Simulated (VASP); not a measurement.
OSZICAR of a VASP run on TlCl (CsCl type):

OSZICAR:
```
       N       E                     dE             d eps       ncg     rms          rms(c)
DAV:   1     0.990018074250E+02    0.99002E+02   -0.99095E+03   576   0.124E+03
DAV:   2    -0.215666076012E+01   -0.10116E+03   -0.97363E+02   692   0.247E+02
DAV:   3    -0.645536683707E+01   -0.42987E+01   -0.42917E+01   626   0.471E+01
DAV:   4    -0.648893736119E+01   -0.33571E-01   -0.33567E-01   674   0.496E+00
DAV:   5    -0.648944553178E+01   -0.50817E-03   -0.50817E-03   668   0.583E-01    0.294E+00
DAV:   6    -0.604825837400E+01    0.44119E+00   -0.87304E-01   656   0.533E+00    0.193E+00
DAV:   7    -0.601454853446E+01    0.33710E-01   -0.18251E-01   578   0.215E+00    0.122E+00
DAV:   8    -0.601334135182E+01    0.12072E-02   -0.27706E-02   626   0.124E+00    0.209E-01
DAV:   9    -0.601281132156E+01    0.53003E-03   -0.31197E-03   692   0.301E-01    0.116E-01
DAV:  10    -0.601308419422E+01   -0.27287E-03   -0.63960E-04   596   0.147E-01    0.378E-02
DAV:  11    -0.601307972500E+01    0.44692E-05   -0.24573E-05   722   0.373E-02    0.116E-02
DAV:  12    -0.601308032201E+01   -0.59701E-06   -0.36506E-06   620   0.148E-02    0.255E-03
DAV:  13    -0.601308054853E+01   -0.22652E-06   -0.85948E-07   614   0.501E-03    0.184E-03
DAV:  14    -0.601308042258E+01    0.12595E-06   -0.13679E-07   402   0.224E-03    0.172E-04
DAV:  15    -0.601308042609E+01   -0.35154E-08   -0.13273E-08   316   0.819E-04
   1 F= -.60130804E+01 E0= -.60130804E+01  d E =-.998983E-18
```

**Question.** Which electronic solver shows in the log?

**Answer.** It is blocked Davidson (ALGO = Normal, or the opening steps of other solvers). The INCAR had ALGO = Normal.

**Question.** Can the final energy be trusted as converged?

**Answer.** Self-consistency was reached. It stopped with EDIFF = 1E-7, NELM = 100 (PBE GGA, plane waves, VASP's PBE PAW potentials (set 64)).

The compound is TlCl in the CsCl type structure. This cell is one point of a volume scan, at 1.03 of the reference volume.
